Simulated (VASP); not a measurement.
F on a fourfold-coordinated O site (the crystal also has threefold ones) in a 96-atom supercell of HfO2 (space group P2_1/c). Level of theory: HSE06 screened hybrid, VASP's PBE PAW potentials (set 64) (plane waves; VASP). Settings: PREC = Normal, LREAL = Auto, EDIFF = 1E-5, 400 eV cut-off, 1×1×1 Γ-centred mesh, Gaussian smearing of 0.050 eV, potentials Hf O F.

The supercell is sampled at Γ alone, which is coarse: total energies, pressure and levels can be off, energies of defects by several tenths of an eV. Unless said otherwise, spin-orbit coupling is left out, though it shifts the bands of the heavy elements here.

The cell is small, and no image-charge or alignment corrections are applied, so charged states are rough. Cells without a magnetic element ran without spin where the electron count is even or the host is a metal, so triplet states are missed. The geometries are those relaxed with PBE.

```
charge q  E(defect, q) − E(host) (eV)
--------  ---------------------------
+1                             -1.675
0                               5.919
```

In the host supercell the valence-band maximum lies at 2.192 eV and the gap is 5.50 eV.

**Question.** With the elements' solids or diatomic molecules as reservoirs (μ(F) = -3.250 eV, μ(O) = -7.001 eV), what is the formation energy of the neutral defect?

**Answer.** E_f = 5.919 − (-3.250) + (-7.001) = 2.17 eV.

**Question.** Which of these charge states are stable as the Fermi level moves from the valence to the conduction band, and where are the transition levels above the valence-band maximum?

**Answer.** With E_f(q) = E(q) − E(host) + q(E_VBM + E_F) + const, the lowest state runs +1 → 0, with ε(+1/0) = 5.40 eV. That is so close to the conduction band (gap 5.50 eV) that this small, uncorrected cell can't tell whether the level lies in the gap or at the band edge. Negative states are not part of this set.

Runs of the series that failed, ran out of time, didn't relax or are held back are left out.

The cell's shape comes from a PBE relaxation. The host and the +1 cell ran without spin; the neutral cell, with its odd electron count, ran spin-polarised with one unpaired electron.
